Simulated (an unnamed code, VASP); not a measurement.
# MgH2: VASP beside the unnamed code, part 3 of 3

One calculation is typed for both programs; each brings its own data sets. How far apart do they land? The cell is generated by rule, not measured, and may not be a known phase. The cell is taken from a series of runs on this material, whose earlier steps may have relaxed, scaled, displaced or heated it; both programs get it as it stands.

VASP 6.6.1 and the unnamed code.

So far: Starting point; VASP: zone-centre phonons, LDA, pair 1; the unnamed code: zone-centre phonons, LDA, pair 1; Differences.

## 5. VASP: zone-centre phonons, LDA, pair 2

Level of this step: LDA; plane waves and PAW (Mg, H); invented cell (VASP).

Second derivatives magnify differences that forces hide, and they need a tight electronic threshold.

INCAR reads:

```
SYSTEM = MgH2
PREC = Accurate
ENCUT = 600
EDIFF = 1E-08
NELM = 120
ISMEAR = 0
SIGMA = 0.01
LREAL = .FALSE.
ALGO = Normal
GGA = PW92
NBANDS = 8
LORBIT = 11
LWAVE = .FALSE.
LCHARG = .FALSE.
ISIF = 2
IBRION = 8
LEPSILON = .TRUE.
LASPH = .TRUE.
GGA_COMPAT = .FALSE.
EFERMI = MIDGAP
KPAR = 2
```

POSCAR reads:

```
MgH2
1.0
    2.9672161251      0.0000000000      0.0000000000
   -1.4836080626      2.5696845428      0.0000000000
    0.0000000000      0.0000000000      4.1852422122
Mg H
1 2
Direct
    0.0000000000      0.0000000000      0.0000000000
    0.3333333333      0.6666666667      0.2233549513
    0.6666666667      0.3333333333      0.7766450487
```

KPOINTS reads:

```
Automatic mesh
0
Gamma
10 10 8
0 0 0
```

The projector-augmented-wave data sets are Mg and H (LDA family, release 64).

Run with:

```bash
$ mpirun -np 2 vasp_std
```

Numbers of over 12 decimals in the logs are rounded to 6 here.

Output:

```text
[banner, memory and clock lines left out]
running    2 mpi-ranks, on    1 nodes
[...]
[... a notice as in an earlier step ...]

 LDA part: xc-table for (Slater(with rela. corr.)+PW92), standard interpolation
 POSCAR, INCAR and KPOINTS ok, starting setup
[...]
entering main loop
       N       E                     dE             d eps       ncg     rms          rms(c)
DAV:   1    -0.344785327510E+01   -0.34479E+01   -0.17877E+03  1520   0.412E+02
DAV:   2    -0.978032560121E+01   -0.63325E+01   -0.61828E+01  1992   0.410E+01
DAV:   3    -0.992209568882E+01   -0.14177E+00   -0.14177E+00  1920   0.742E+00
DAV:   4    -0.992229949047E+01   -0.20380E-03   -0.20380E-03  2256   0.269E-01
[...]
DAV:  11    -0.921722011133E+01   -0.39342E-06   -0.17208E-06  1880   0.688E-03    0.146E-03
DAV:  12    -0.921722011432E+01   -0.29945E-08   -0.11477E-07  2000   0.145E-03    0.403E-04
DAV:  13    -0.921722011278E+01    0.15392E-08   -0.11356E-08  1496   0.513E-04
   1 F= -.92172201E+01 E0= -.92172201E+01  d E =0.000000E+00
[...]
RMM:   9    -0.175035288849E-01   -0.14457E-08   -0.33530E-12 11418   0.399E-06    0.942E-07
 first order change of Fermi-energy   0.20475E-04
 force on displaced ion       2 direction 1 :  -3.536   0.000  -0.000
 Born effective charge ion    2 direction 1 :  -0.963  -0.000   0.000
 Linear response progress:
  Degree of freedom:   4/  4
       N       E                     dE             d eps       ncg     rms          rms(c)
RMM:   1    -0.170311208659E-01   -0.17031E-01   -0.11924E-02  2706   0.555E-01
RMM:   2    -0.162924453709E-01    0.73868E-03   -0.28891E-04  2410   0.113E-01    0.928E-02
RMM:   3    -0.165690628665E-01   -0.27662E-03   -0.31620E-05  2344   0.286E-02    0.525E-02
RMM:   4    -0.172015692005E-01   -0.63251E-03   -0.57051E-05  2328   0.350E-02    0.400E-03
[...]
RMM:   8    -0.172317999633E-01    0.55157E-07   -0.15573E-10  2644   0.280E-05    0.516E-06
RMM:   9    -0.172318136815E-01   -0.13718E-07   -0.29241E-12  2657   0.365E-06    0.231E-06
RMM:  10    -0.172318093979E-01    0.42835E-08    0.20208E-12  2332   0.230E-06    0.115E-07
 first order change of Fermi-energy   0.58792E-01
 force on displaced ion       2 direction 3 :  -0.000  -0.000  -3.203
 Born effective charge ion    2 direction 3 :   0.000  -0.000  -0.613
 Born effective charges drift removed
 Linear response finished
```

OUTCAR, selected parts (step 5):

```text
  Total       -0.0676588     -0.0676588     -0.0556441      0.0000000      0.0000000      0.0000000
  in kB       -3.3969205     -3.3969205     -2.7937021      0.0000000      0.0000000      0.0000000
  external PRESSURE =      -3.1958477 kB  Pullay stress =       0.0000000 kB

 MACROSCOPIC STATIC DIELECTRIC TENSOR (including local field effects in DFT)
 ------------------------------------------------------
           4.148322    -0.000000     0.000000
          -0.000000     4.148322     0.000000
           0.000000     0.000000     3.445141
 ------------------------------------------------------

 MACROSCOPIC STATIC DIELECTRIC TENSOR IONIC CONTRIBUTION
 ------------------------------------------------------
           4.128552    -0.000000    -0.000000
          -0.000000     4.128552     0.000000
          -0.000000     0.000000     1.779848
 ------------------------------------------------------

[... 2 parts as in an earlier step ...]

[... 1 further part left out ...]
```

## 6. The unnamed code: zone-centre phonons, LDA, pair 2

The same cell, functional (in two slightly different forms) and mesh now go to the unnamed code.

The cell is taken from a series of runs on this material, whose earlier steps may have relaxed, scaled, displaced or heated it; both programs get it as it stands.

input.yaml reads:

```yaml
crystal:
  lattice:
    - [2.9672161251, 0.0, 0.0]
    - [-1.4836080626, 2.5696845428, 0.0]
    - [0.0, 0.0, 4.1852422122]
  atoms:
    - { symbol: Mg, position: [0.0, 0.0, 0.0] }
    - { symbol: H, position: [0.3333333333, 0.6666666667, 0.2233549513] }
    - { symbol: H, position: [0.6666666667, 0.3333333333, 0.7766450487] }
kpoints:
  mp_grid: { grid: [10, 10, 8] }
hamiltonian:
  xc: lda
scf:
  occupations: { method: fixed }
output:
  eigenvalues: true
phonons:
  method: dfpt
  qmesh: [2, 2, 2]
  temperatures: { t_max: 1000, t_step: 50 }
  qpath:
    path:
      - [[0.0, 0.0, 0.0], [0.5, 0.0, 0.0], [0.33333333, 0.33333333, 0.0], [0.0, 0.0, 0.0], [0.0, 0.0, 0.5], [0.5, 0.0, 0.5], [0.33333333, 0.33333333, 0.5], [0.0, 0.0, 0.5]]
      - [[0.5, 0.0, 0.5], [0.5, 0.0, 0.0]]
      - [[0.33333333, 0.33333333, 0.5], [0.33333333, 0.33333333, 0.0]]
    npoints: 10
basis:
  ecutwfc: 360
```

Run with:

```bash
$ dft run input.yaml --threads 8 --pin off --max-ram 14336MiB --backend cpu --events-out ev --progress --plain --runs-dir out
```

Output:

```text
Warning: basis.ecutwfc = 360 eV is below the records' recommended 420 eV, and the density's cutoff is lower with it unless basis.ecutrho_ratio is high enough to keep the records' density cutoff: compare with a run at a higher cutoff
[...]
largest difference from the sums on the solved wave vectors: F 3.55e-2 eV, S 6.92e-5 and C_V 3.11e-5 eV/K
  zero-point energy: 0.415091 eV/cell   skipped modes (ω ≤ 0): 4, of them read as no rigid motion or as one in doubt: 1 (2.170e-4 modes/cell left out, lowest -10.94 cm⁻¹)   left out of the sums: 6.03e-5 of the cell's modes: C_V's classical limit lies that fraction below 3 k_B per atom; for a crystal, a wire or a layer, F and S can be off by more, and a phonons.interpolated_qmesh denser along its periods is the remedy for the sampling
[key lines of the parts left out:]
SCF converged after 8 iterations
Free energy (F): -1933.240879 eV
Fermi energy:    1.519115 eV
```

Run time: 16 s. Hardware: 8 threads of Intel Xeon at 2.70GHz, shared host; peak memory 0.49 GiB.

## 7. Comparison

What differs besides the data sets and the points named for the pairs above, as far as they apply: VASP's run holds the zone centre alone; the data sets hold 12 valence electrons in the unnamed code (on its default PAW (the set named soft_2) files) and 4 in VASP; the cutoff is 360 eV in the unnamed code and 600 eV in VASP; the unnamed code's log warns that its cutoff lies below the recommended one. Total energies have different zeros and are not compared.

Compared:

```tsv
quantity	unnamed code	VASP	difference
ε∞ xx	4.20	4.15	+1.27 %
ε∞ yy	4.20	4.15	+1.27 %
ε∞ zz	3.46	3.45	+0.37 %
Born charge of Mg1 (mean of the diagonal) (e)	1.70	1.69	0.00
Born charge of H2 (mean of the diagonal) (e)	-0.85	-0.85	0.00
optical mode 1 (cm⁻¹)	831.8	838.2	-0.77 %
optical mode 2 to 3 (cm⁻¹)	860.1	865.7	-0.65 %
optical mode 4 (cm⁻¹)	1039.4	1045.4	-0.57 %
optical mode 5 to 6 (cm⁻¹)	1104.2	1109.4	-0.47 %
```

Modes are paired by rising frequency, not by their patterns, so a pair may set unlike modes beside each other; they are those without the splitting of longitudinal modes.

## 8. Results

```json
{"r.m.s. difference of the optical zone-centre modes, each program's sorted by frequency (zone-centre phonons, LDA, pair 1)": "7.4 cm⁻¹", "difference in ε∞ xx (zone-centre phonons, LDA, pair 1)": "+1.4 %", "r.m.s. difference of the optical zone-centre modes, each program's sorted by frequency (zone-centre phonons, LDA, pair 2)": "5.7 cm⁻¹", "difference in ε∞ xx (zone-centre phonons, LDA, pair 2)": "+1.3 %"}
```

In words: The r.m.s. difference of the optical zone-centre modes, each program's sorted by frequency is 7.4 cm⁻¹ (zone-centre phonons, LDA, pair 1). The data sets hold unlike numbers of valence electrons (12 in the unnamed code and 4 in VASP), so part of the differences may come from the potentials. Among the rows given in per cent, the largest difference of the zone-centre phonons, LDA, pair 1 pair is in ε∞ xx, +1.4 %. Among the rows given in per cent, the largest difference of the zone-centre phonons, LDA, pair 2 pair is in ε∞ xx, +1.3 %. Pairs 1 and 2 hold one cell, so they aren't independent. 2 further pairs of this series are not shown here. How closely two codes agree says nothing of how well the functional describes the real material.

[Lines on the potential files, build, host, timing and source positions are cut from VASP's logs without a mark.]

[Logs are printed without paths, hosts, clocks, repeated set-up lines and the standing remarks that a program may print on its own settings, such as how far it seeks lower states.]

[Hosts, paths, dates, database ids (printed as entryN), source tags and the programs' standing remarks are cut or masked in the printed files.]

[VASP runs that did not converge can be left out without a line of their own.]
